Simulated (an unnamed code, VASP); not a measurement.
# Rh (Rh(111)) in two plane-wave programs

Aim: how closely do two programs agree when they are given the same cell, functional and k mesh? The structure shown is the end of the VASP relaxation below.

Main program and level: unnamed code; plane waves, with VASP 6.6.1 beside it; single point at PBEsol.

In doubt: too few empty bands were carried, so the values of those runs are not to be relied on.

**1. The starting structure**

The cell holds 7 atoms: 7 Rh. Its edges and angles: a = 2.669 Å, b = 2.669 Å, c = 28.075 Å, α = 90.0°, β = 90.0°, γ = 60.0°. It derives from Rh. As first built, before any earlier steps moved the atoms (in the runner's words): 7 layers of fcc Rh, cut at this functional's lattice. Vacuum lies along c.

**2. VASP: relaxation, PBEsol**

This run makes the geometry at which the two programs are then compared.

Lines of VASP's logs that name or quote its potential files are left out.

File INCAR:

```
SYSTEM = Rh
PREC = Normal
ENCUT = 320
EDIFF = 1E-05
NELM = 120
ISMEAR = 1
SIGMA = 0.15
LREAL = .FALSE.
ALGO = Fast
GGA = PS
NBANDS = 39
LASPH = .TRUE.
LORBIT = 11
LWAVE = .FALSE.
LCHARG = .FALSE.
KPAR = 4
IBRION = 2
NSW = 40
ISIF = 2
EDIFFG = -0.03
POTIM = 0.4
MAXMIX = 40
```

File POSCAR:

```
Rh
1.0
    2.6689205601      0.0000000000      0.0000000000
    1.3344602801      2.3113530057      0.0000000000
    0.0000000000      0.0000000000     28.0749870726
Rh
7
Direct
    0.0000000000      0.0000000000      0.2671417100
    0.3333333300      0.3333333300      0.3447611400
    0.6666666700      0.6666666700      0.4223805700
    0.0000000000      0.0000000000      0.5000000000
    0.3333333300      0.3333333300      0.5776194300
    0.6666666700      0.6666666700      0.6552388600
    0.0000000000      0.0000000000      0.7328582900
```

File KPOINTS:

```
Automatic mesh
0
Gamma
15 15 1
0 0 0
```

Potentials, in the order of the species: Rh (PBE family, release 64).

Launch:

```bash
mpirun -np 4 vasp_std
```

Numbers of over 12 decimals in the logs are rounded to 6 here.

The log of the run:

```text
[banner, memory and clock lines left out]
running    4 mpi-ranks, on    1 nodes
 distrk:  each k-point on    1 cores,    4 groups
 distr:  one band on    1 cores,    1 groups

 POSCAR found type information on POSCAR Rh
 POSCAR found :  1 types and       7 ions
|                                                                             |
|               ----> ADVICE to this user running VASP <----                  |
|                                                                             |
|     You enforced a specific xc type in the INCAR file but a different       |
|     [... a line on the potential file left out ...]
|     I HOPE YOU KNOW WHAT YOU ARE DOING!                                     |
|                                                                             |

 LDA part: xc-table for (Slater+PW92), standard interpolation
 POSCAR, INCAR and KPOINTS ok, starting setup
 FFT: planning ... GRIDC
 FFT: planning ... GRID_SOFT
 FFT: planning ... GRID
 WAVECAR not read
 entering main loop
       N       E                     dE             d eps       ncg     rms          rms(c)
DAV:   1     0.307546289391E+03    0.30755E+03   -0.23131E+04  2127   0.998E+02
DAV:   2    -0.427881330167E+02   -0.35033E+03   -0.32748E+03  2423   0.265E+02
DAV:   3    -0.587593945243E+02   -0.15971E+02   -0.14971E+02  2793   0.520E+01
DAV:   4    -0.595229157040E+02   -0.76352E+00   -0.71914E+00  2615   0.105E+01
DAV:   5    -0.595635653018E+02   -0.40650E-01   -0.40429E-01  3042   0.206E+00    0.294E+01
RMM:   6    -0.573842402440E+02    0.21793E+01   -0.11833E+01  2140   0.190E+01    0.162E+01
RMM:   7    -0.125359670659E+03   -0.67975E+02   -0.65704E+01  3088   0.294E+01    0.538E+01
RMM:   8    -0.794405659262E+02    0.45919E+02   -0.20442E+01  2404   0.139E+01    0.355E+01
RMM:   9    -0.675071032443E+02    0.11933E+02   -0.11373E+01  2317   0.131E+01    0.290E+01
RMM:  10    -0.566905865119E+02    0.10817E+02   -0.99836E+00  2367   0.106E+01    0.119E+01
RMM:  11    -0.555063595176E+02    0.11842E+01   -0.15639E+00  2337   0.380E+00    0.624E+00
RMM:  12    -0.553126817724E+02    0.19368E+00   -0.28398E-01  2480   0.139E+00    0.430E+00
RMM:  13    -0.552422627388E+02    0.70419E-01   -0.76899E-02  2329   0.748E-01    0.289E+00
RMM:  14    -0.552402989167E+02    0.19638E-02   -0.24635E-02  2730   0.313E-01    0.273E+00
RMM:  15    -0.552229602167E+02    0.17339E-01   -0.29689E-02  2420   0.509E-01    0.170E+00
RMM:  16    -0.552121998822E+02    0.10760E-01   -0.67728E-02  2511   0.623E-01    0.114E+00
RMM:  17    -0.552068697723E+02    0.53301E-02   -0.22859E-02  2325   0.560E-01    0.861E-01
RMM:  18    -0.552037239885E+02    0.31458E-02   -0.83417E-03  2233   0.251E-01    0.556E-01
RMM:  19    -0.552034728289E+02    0.25116E-03   -0.12360E-03  2497   0.972E-02    0.492E-01
RMM:  20    -0.552013826019E+02    0.20902E-02   -0.88222E-04  2223   0.900E-02    0.858E-02
RMM:  21    -0.552014962280E+02   -0.11363E-03   -0.48588E-04  2313   0.516E-02    0.101E-01
RMM:  22    -0.552014072030E+02    0.89025E-04   -0.76505E-05  2080   0.397E-02    0.226E-02
RMM:  23    -0.552014260074E+02   -0.18804E-04   -0.53948E-05  1762   0.275E-02    0.557E-02
RMM:  24    -0.552014318354E+02   -0.58280E-05   -0.22014E-06  1253   0.134E-02
   1 F= -.55201432E+02 E0= -.55201480E+02  d E =-.552014E+02
[... from here on, the cycles between the ionic steps are left out ...]
   2 F= -.55216783E+02 E0= -.55217416E+02  d E =-.153514E-01
   3 F= -.55221167E+02 E0= -.55222220E+02  d E =-.197351E-01
   4 F= -.55221297E+02 E0= -.55222418E+02  d E =-.198651E-01
   5 F= -.55222375E+02 E0= -.55223592E+02  d E =-.107838E-02
   6 F= -.55222550E+02 E0= -.55223823E+02  d E =-.125294E-02
   7 F= -.55222543E+02 E0= -.55223805E+02  d E =-.124604E-02
   8 F= -.55222551E+02 E0= -.55223818E+02  d E =-.125373E-02
   9 F= -.55222993E+02 E0= -.55224260E+02  d E =-.441866E-03
 ZBRENT: can't locate minimum, use default step
 trial-energy change:   -0.000442  1 .order   -0.000429   -0.000474   -0.000383
 step:   5.1775(harm=  6.7664)  dis= 0.01283  next Energy=   -55.223790 (dE=-0.124E-02)
 bond charge predicted
       N       E                     dE             d eps       ncg     rms          rms(c)
DAV:   1    -0.552237212115E+02   -0.72783E-03   -0.12803E+00  2106   0.466E+00    0.192E-01
RMM:   2    -0.552237566260E+02   -0.35414E-04   -0.54783E-03  2120   0.549E-01    0.988E-03
RMM:   3    -0.552238618003E+02   -0.10517E-03   -0.70884E-04  2142   0.193E-01    0.490E-03
RMM:   4    -0.552238867366E+02   -0.24936E-04   -0.17553E-04  2225   0.758E-02    0.443E-03
RMM:   5    -0.552239013498E+02   -0.14613E-04   -0.40429E-05  1474   0.322E-02    0.455E-03
RMM:   6    -0.552239045732E+02   -0.32233E-05   -0.72085E-06  1074   0.128E-02
  10 F= -.55223905E+02 E0= -.55225182E+02  d E =-.135393E-02
 curvature:  -4.01 expect dE=-0.516E-03 dE for cont linesearch -0.136E-03
 trial: gam= 0.02883 g(F)=  0.128E-03 g(S)=  0.000E+00 ort = 0.127E-03 (trialstep = 0.207E+01)
 search vector abs. value=  0.136E-03
 reached required accuracy - stopping structural energy minimisation
```

From OUTCAR (step 2):

```text
ion  position               nearest neighbor table
   1  0.000  0.000  0.267-   2 2.67   2 2.67   2 2.67
   2  0.333  0.333  0.345-   3 2.67   3 2.67   1 2.67   1 2.67   1 2.67   3 2.67
   3  0.667  0.667  0.422-   2 2.67   2 2.67   4 2.67   4 2.67   4 2.67   2 2.67
   4  0.000  0.000  0.500-   3 2.67   5 2.67   3 2.67   5 2.67   3 2.67   5 2.67
   5  0.333  0.333  0.578-   6 2.67   6 2.67   4 2.67   4 2.67   4 2.67   6 2.67
   6  0.667  0.667  0.655-   5 2.67   5 2.67   7 2.67   7 2.67   7 2.67   5 2.67
   7  0.000  0.000  0.733-   6 2.67   6 2.67   6 2.67

  LATTYP: Found a hexagonal cell.
 ALAT       =     2.6689205601
 C/A-ratio  =    10.5192291941

 Subroutine GETGRP returns: Found 12 space group operations
 (whereof 12 operations were pure point group operations)

The static configuration has the point symmetry D_3d.

 Found     27 irreducible k-points:

   k-points           NKPTS =     27   k-points in BZ     NKDIM =     27   number of bands    NBANDS=     39

   dimension x,y,z NGX =    12 NGY =   12 NGZ =  126
   dimension x,y,z NGXF=    24 NGYF=   24 NGZF=  252

   ENCUT  =  320.0 eV  23.52 Ry    4.85 a.u.   3.89  3.89 40.95*2*pi/ulx,y,z

   NELECT =      63.0000    total number of electrons

 k-points in reciprocal lattice and weights: Automatic mesh
   0.00000000  0.00000000  0.00000000       0.004
   0.06666667  0.00000000  0.00000000       0.027
   0.13333333  0.00000000  0.00000000       0.027
   0.20000000 -0.00000000  0.00000000       0.027
   0.26666667  0.00000000  0.00000000       0.027
   0.33333333 -0.00000000  0.00000000       0.027
   0.40000000  0.00000000  0.00000000       0.027
   0.46666667 -0.00000000  0.00000000       0.027
   0.13333333  0.06666667  0.00000000       0.027
[...]
-0.40000000  0.26666667  0.00000000       0.053
  -0.33333333  0.33333333  0.00000000       0.009

 average (electrostatic) potential at core
       1 -68.9682       2 -69.4750       3 -69.3717       4 -69.3251       5 -69.3717
       6 -69.4750       7 -68.9682

 E-fermi :   4.1214

 k-point     1 :       0.0000    0.0000    0.0000
  band No.  band energies     occupation
    ...
     33       3.3163      2.00000
     34       3.5007      2.00000
     35       3.5007      2.00000
     36       4.0077      1.95665
     37       4.0077      1.95665
     38       4.4503     -0.00816
     39       4.6693     -0.00000

 k-point     2 :       0.0667    0.0000    0.0000
  band No.  band energies     occupation
    ...
     34       3.5243      2.00000
     35       3.5796      2.00000
     36       3.7405      2.00194
     37       3.9929      2.00626
     38       4.0165      1.91909
     39       4.4595     -0.00647

 k-point     3 :       0.1333    0.0000    0.0000
  band No.  band energies     occupation
    ...
     33       3.1890      2.00000
     34       3.2813      2.00000
     35       3.5698      2.00000
     36       3.7101      2.00073
     37       4.0351      1.81728
     38       4.4824     -0.00348
     39       4.5736     -0.00017

  Total       -3.0177989     -3.0177989     -0.9024922     -0.0000000      0.0000000     -0.0000000
  in kB      -27.9176842    -27.9176842     -8.3489628     -0.0000000      0.0000000     -0.0000000
  external PRESSURE =     -21.3947770 kB  Pullay stress =       0.0000000 kB

  energy-cutoff  :      320.00
  volume of cell :      173.19
      direct lattice vectors                 reciprocal lattice vectors
     2.668920560  0.000000000  0.000000000     0.374683314 -0.216323512  0.000000000
     1.334460280  2.311353006  0.000000000     0.000000000  0.432647024  0.000000000
     0.000000000  0.000000000 28.074987073     0.000000000  0.000000000  0.035618894

 POSITION                                       TOTAL-FORCE (eV/Angst)
 -----------------------------------------------------------------------------------
      4.00338      2.31135      7.54474         0.000000     -0.000000     -0.002228
      1.33446      0.77045      9.67677        -0.000000     -0.000000      0.028604
      2.66892      1.54090     11.84110        -0.000000      0.000000      0.029002
      4.00338      2.31135     14.03749         0.000000     -0.000000      0.000000
      1.33446      0.77045     16.23388         0.000000     -0.000000     -0.029002
      2.66892      1.54090     18.39822         0.000000      0.000000     -0.028604
      0.00000      0.00000     20.53024        -0.000000      0.000000      0.002228
 -----------------------------------------------------------------------------------
    total drift:                                0.000000      0.000000     -0.000000

  FREE ENERGIE OF THE ION-ELECTRON SYSTEM (eV)
  ---------------------------------------------------
  free  energy   TOTEN  =       -55.2239045732 eV

  energy  without entropy=      -55.2277363011  energy(sigma->0) =      -55.22518182

 reached required accuracy - stopping structural energy minimisation

 total charge
# of ion       s       p       d       tot
------------------------------------------
    1        0.489   0.471   7.362   8.321
    2        0.505   0.630   7.368   8.503
    3        0.504   0.616   7.368   8.488
    4        0.502   0.607   7.365   8.474
    5        0.504   0.616   7.368   8.488
    6        0.505   0.630   7.368   8.503
    7        0.489   0.471   7.362   8.321
--------------------------------------------------
tot          3.497   4.040  51.561  59.098

[... 3 further parts left out ...]
```

CONTCAR:

```
Rh
   1.00000000000000
     2.6689205601000001    0.0000000000000000    0.0000000000000000
     1.3344602801000001    2.3113530057000000    0.0000000000000000
     0.0000000000000000    0.0000000000000000   28.0749870725999990
  Rh
     7
Direct
     1.0000000000000000    1.0000000000000000    0.2687354647448412
     0.3333333300000021    0.3333333300000021    0.3446757572539471
     0.6666666699999979    0.6666666699999979    0.4217669997640919
     1.0000000000000000    1.0000000000000000    0.5000000000000000
     0.3333333300000021    0.3333333300000021    0.5782330002359083
     0.6666666699999979    0.6666666699999979    0.6553242427460528
     0.0000000000000000    0.0000000000000000    0.7312645352551588
```

This run has no spin polarisation. Its electron count is odd, so without a moment it is a metal by construction. The run keeps the 12 symmetry operations of its start, so it cannot find a distortion of lower symmetry.

[end of part 1 of 2]

[Lines on the potential files, build, host, timing and source positions are cut from VASP's logs without a mark.]

[Logs are printed without paths, hosts, clocks, repeated set-up lines and the standing remarks that a program may print on its own settings, such as how far it seeks lower states.]

[Hosts, paths, dates, database ids (printed as entryN), source tags and the programs' standing remarks are cut or masked in the printed files.]

[The remark on too few empty bands rests on warnings of the unnamed-code runs; the VASP runs of these pairs gave none.]
